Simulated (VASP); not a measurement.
Given:

```
CELL_PARAMETERS angstrom
      1.50441    -2.67667     0.00000
      1.50441     2.67667     0.00000
      0.00000     0.00000     3.17694
ATOMIC_POSITIONS crystal
  Ti 0.00000 0.00000 0.00000
  B  0.33333 0.66667 0.50000
  B  0.68954 0.35620 0.50000
```

All values below come from PBE GGA, VASP's PBE PAW potentials (set 64) (plane waves; VASP). Numerical set-up: 520 eV cut-off, 10×10×9 Γ-centred mesh, first-order Methfessel-Paxton smearing of 0.10 eV, potentials Ti_sv B.

Question: Predict the energy per atom (σ→0), pressure, largest force, band gap (on the k-mesh) with the smallest direct gap where there is one.

Answer: 
The band gap (on the k-mesh) is none (metal, semimetal or under 0.01 eV) and the energy per atom (σ→0) is -8.117 eV/atom. The pressure is 1.14 GPa and the largest force is 1.348 eV/Å.

The absolute energy has meaning only against runs of the same code, potentials and settings.

The compound is TiB2 in the AlB2 type structure. The cell was not relaxed at this level, atoms are displaced from their ideal sites.
